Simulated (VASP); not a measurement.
VASP runs on VP (space group P6_3/mmc) share one base input (PBEsol GGA, plane waves, VASP's PBE PAW potentials (set 64)) and change the settings named in each case.

File POSCAR:
```
VP
1.0
  3.1720460000   0.0000000000   0.0000000000
 -1.5860230000   2.7470720000   0.0000000000
  0.0000000000   0.0000000000   6.2228440000
V P
2 2
Cart
  0.0000000000   0.0000000000   0.0000000000
  0.0000000000   0.0000000000   3.1114220000
 -0.0000015860   1.8313822490   1.5557110000
  1.5860245860   0.9156897510   4.6671330000
```

INCAR:
```
# general
SYSTEM  = VP
PREC    = Accurate
ENCUT   = 550   # plane-wave cut-off (eV)
LREAL   = .FALSE.
LASPH   = .TRUE.   # aspherical one-centre terms

# electronic loop
EDIFF   = 1E-7   # SCF stop (eV)
NELM    = 100   # most electronic steps
ALGO    = Normal   # blocked Davidson
LMAXMIX = 4   # l cut-off of mixed one-centre charges

# smearing
ISMEAR  = 1   # Methfessel-Paxton
SIGMA   = 0.1   # width (eV)

# functional
GGA     = PS

# ions
ISIF    = 2

# output
LWAVE   = .FALSE.
LCHARG  = .FALSE.
```

KPOINTS:
```
Automatic mesh
0
Gamma
  9 9 4
0 0 0
```

POTCAR, in this order: V_sv P (PBE.64 set). Program: vasp_std.

```csv
change,P (GPa),−TS (eV),electronic steps
base run,-7.64,0.0029,14
"NBANDS = 19, NEDOS = 601",-7.62,0.0027,15
"NBANDS = 20, NEDOS = 601",-7.63,0.0029,15
"NBANDS = 22, NEDOS = 601",-7.64,0.0029,14
"NBANDS = 26, NEDOS = 601",-7.61,0.0029,15
"NBANDS = 34, NEDOS = 601",-7.59,0.0029,14
"NBANDS = 50, NEDOS = 601",-7.63,0.0029,15
"NBANDS = 82, NEDOS = 601",-7.60,0.0029,14
"NBANDS = 146, NEDOS = 601",-7.63,0.0029,15
```

The pressure scatters between -7.64 and -7.59 GPa with no trend in NBANDS, so its differences between rows are numerical noise and not a physical effect of more empty bands.

The structure comes from a computed database's VP entry (P6_3/mmc); how it stands against other phases isn't given here. The cell was not relaxed at this level. The run is not spin-polarised, so no magnetic state was tried.
